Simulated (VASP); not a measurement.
OSZICAR of a VASP run on In4As2Sb2 (ordered alloy cell):

**OSZICAR**
```
       N       E                     dE             d eps       ncg     rms          rms(c)
DAV:   1     0.197174952976E+04    0.19717E+04   -0.30132E+00  4270   0.134E+01    0.259E+00
DAV:   2     0.197142994556E+04   -0.31958E+00   -0.42759E+00  3268   0.145E+01    0.472E+00
DAV:   3     0.197133994622E+04   -0.89999E-01   -0.99921E-02  4610   0.165E+00    0.538E+00
DAV:   4     0.197155398635E+04    0.21404E+00   -0.30677E-02  3834   0.128E+00    0.524E+00
DAV:   5     0.197260421632E+04    0.10502E+01   -0.14841E-01  3812   0.337E+00    0.469E+00
DAV:   6     0.197301563085E+04    0.41141E+00   -0.90716E-02  3356   0.926E-01    0.441E+00
DAV:   7     0.197310253157E+04    0.86901E-01   -0.60546E-03  3956   0.538E-01    0.422E+00
DAV:   8     0.197306750570E+04   -0.35026E-01   -0.78838E-04  3730   0.173E-01    0.429E+00
DAV:   9     0.197344732590E+04    0.37982E+00   -0.13752E-02  3432   0.597E-01    0.312E+00
DAV:  10     0.197351903197E+04    0.71706E-01   -0.25792E-03  3650   0.360E-01    0.274E+00
DAV:  11     0.197361051391E+04    0.91482E-01   -0.16021E-03  3432   0.162E-01    0.227E+00
DAV:  12     0.197371583823E+04    0.10532E+00   -0.37040E-03  3418   0.258E-01    0.116E+00
DAV:  13     0.197380204018E+04    0.86202E-01   -0.11391E-03  4394   0.159E-01    0.462E-01
DAV:  14     0.197380270889E+04    0.66871E-03   -0.77395E-04  3772   0.162E-01    0.254E-01
DAV:  15     0.197378628110E+04   -0.16428E-01   -0.57673E-04  3508   0.111E-01    0.236E-01
DAV:  16     0.197377492635E+04   -0.11355E-01   -0.24047E-04  3442   0.880E-02    0.151E-01
DAV:  17     0.197378105973E+04    0.61334E-02   -0.22413E-05  4012   0.424E-02    0.138E-01
DAV:  18     0.197377473566E+04   -0.63241E-02   -0.13090E-05  2700   0.189E-02    0.966E-02
DAV:  19     0.197377315767E+04   -0.15780E-02   -0.80669E-06  2688   0.145E-02    0.707E-02
DAV:  20     0.197376792358E+04   -0.52341E-02   -0.49659E-06  3046   0.193E-02    0.957E-03
DAV:  21     0.197376830361E+04    0.38004E-03   -0.86999E-07  2248   0.595E-03    0.660E-03
DAV:  22     0.197376896766E+04    0.66405E-03   -0.57739E-07  2064   0.411E-03    0.230E-03
DAV:  23     0.197376925527E+04    0.28760E-03   -0.25742E-07  1898   0.344E-03    0.243E-03
DAV:  24     0.197376917837E+04   -0.76892E-04   -0.11014E-07  1886   0.226E-03    0.137E-03
DAV:  25     0.197376927333E+04    0.94954E-04   -0.54111E-08  1886   0.206E-03    0.458E-04
DAV:  26     0.197376938976E+04    0.11643E-03   -0.15917E-08  1886   0.111E-03    0.397E-04
DAV:  27     0.197376947467E+04    0.84909E-04   -0.76526E-09  1886   0.822E-04    0.227E-04
DAV:  28     0.197376953651E+04    0.61839E-04   -0.52328E-09  1886   0.535E-04    0.205E-04
DAV:  29     0.197376949625E+04   -0.40259E-04   -0.27629E-09  1886   0.382E-04    0.930E-05
DAV:  30     0.197376949498E+04   -0.12671E-05   -0.14754E-09  1886   0.271E-04    0.113E-04
DAV:  31     0.197376946855E+04   -0.26434E-04   -0.12249E-09  1886   0.215E-04    0.148E-04
DAV:  32     0.197376947221E+04    0.36640E-05   -0.69970E-10  1886   0.190E-04    0.158E-04
DAV:  33     0.197376947469E+04    0.24755E-05   -0.52510E-10  1886   0.135E-04    0.192E-04
DAV:  34     0.197376947853E+04    0.38482E-05   -0.37262E-10  1886   0.139E-04    0.173E-04
DAV:  35     0.197376948532E+04    0.67829E-05   -0.34996E-10  1886   0.115E-04    0.152E-04
DAV:  36     0.197376948326E+04   -0.20587E-05   -0.22181E-10  1886   0.945E-05    0.154E-04
DAV:  37     0.197376948008E+04   -0.31783E-05   -0.15636E-10  1886   0.721E-05    0.168E-04
DAV:  38     0.197376947051E+04   -0.95745E-05   -0.21540E-10  1886   0.146E-04    0.166E-04
DAV:  39     0.197376946331E+04   -0.71942E-05   -0.12425E-10  1886   0.102E-04    0.146E-04
DAV:  40     0.197376946137E+04   -0.19392E-05   -0.75523E-11  1874   0.498E-05    0.145E-04
DAV:  41     0.197376946167E+04    0.30241E-06   -0.48818E-11  1850   0.503E-05
   1 F= 0.19737695E+04 E0= 0.19737697E+04  d E =-.533600E-03  mag=    -0.0000     0.0000     0.0000
```

Which electronic solver shows in the log?

It is blocked Davidson (ALGO = Normal, or the opening steps of other solvers). The INCAR had ALGO = Normal.

How was spin treated?

With non-collinear spinors: mag has three components.

Can the final energy be trusted as converged?

The calculation finished and met its thresholds. It stopped with EDIFF = 1E-6, NELM = 200 (modified Becke-Johnson potential (mBJ) with spin-orbit coupling, plane waves, VASP's PBE PAW potentials (set 64)). mBJ is a potential without an energy functional, so only the levels count.

The cell's shape comes from a PBE relaxation.
